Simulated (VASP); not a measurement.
```
TlCl
1.0
    4.01036     0.00000     0.00000
    0.00000     4.01036     0.00000
    0.00000     0.00000     4.01036
Tl Cl
1 1
Direct
  0.00000   0.00000   0.00000
  0.50000   0.50000   0.50000
```

These are vdW-DF2, VASP's PBE PAW potentials (set 64) (plane waves; VASP) values and carry that method's errors. Settings: 520 eV cut-off, 7×7×7 Γ-centred mesh, Gaussian smearing of 0.050 eV, potentials Tl_d Cl.

Estimate the energy per atom (σ→0).

The energy per atom (σ→0) is -815 meV/atom.

The absolute energy has meaning only against runs of the same code, potentials and settings.

The compound is TlCl in the CsCl type structure. This cell is one point of a volume scan, at 1.03 of the reference volume.
